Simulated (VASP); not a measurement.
```
CELL_PARAMETERS angstrom
      4.21602     0.00000     0.00000
     -2.10801     3.65118     0.00000
      0.00000     0.00000     6.80322
ATOMIC_POSITIONS crystal
  Mg 0.66667 0.33333 0.49810
  Mg 0.33333 0.66667 0.99810
  Se 0.66667 0.33333 0.87690
  Se 0.33333 0.66667 0.37690
```

Level of theory: r2SCAN meta-GGA, VASP's PBE PAW potentials (set 64) (plane waves; VASP). Numerical set-up: 400 eV cut-off, 8×8×4 Γ-centred mesh, Gaussian smearing of 0.010 eV, potentials Mg Se.

**Question.** Give the direction-averaged independent-particle dielectric function (no local fields, no excitons; a broadening of 0.1 eV leaves a tail below the gap, and fine structure carries the noise of the k-mesh).

**Answer.** 
```
ħω (eV)     ε₁     ε₂
-------  -----  -----
0.00      4.43   0.00
0.30      4.44   0.01
0.70      4.47   0.01
1.10      4.53   0.02
1.50      4.62   0.03
1.90      4.75   0.04
2.30      4.93   0.05
2.70      5.19   0.08
3.00      5.47   0.12
3.40      5.84   0.53
3.80      6.48   0.36
4.20      6.36   1.28
4.60      8.20   1.15
5.00      9.57   2.90
5.40      8.63   5.77
5.80      5.99   8.63
6.10      3.26  10.35
6.50      1.19   6.59
6.90      2.84   6.36
7.30      0.35   6.86
7.70      0.93   6.24
8.10     -1.11   6.41
8.50     -1.78   6.29
8.90     -2.77   3.90
9.20     -1.66   3.29
9.60     -2.12   3.30
10.00    -1.64   3.07
10.40    -2.38   1.97
10.80    -1.79   1.22
11.20    -1.15   1.36
11.60    -1.07   1.43
12.00    -1.09   0.94
```
ε₂ peaks at 6.1 eV (height 10.4), 7.1 eV (height 8.8), 7.9 eV (height 8.3); ε₁(0) averages 4.43, so the electronic refractive index below the gap tends to √4.43 = 2.10.

The structure comes from a computed database's MgSe entry (P6_3mc); how it stands against other phases isn't given here. It was relaxed first.
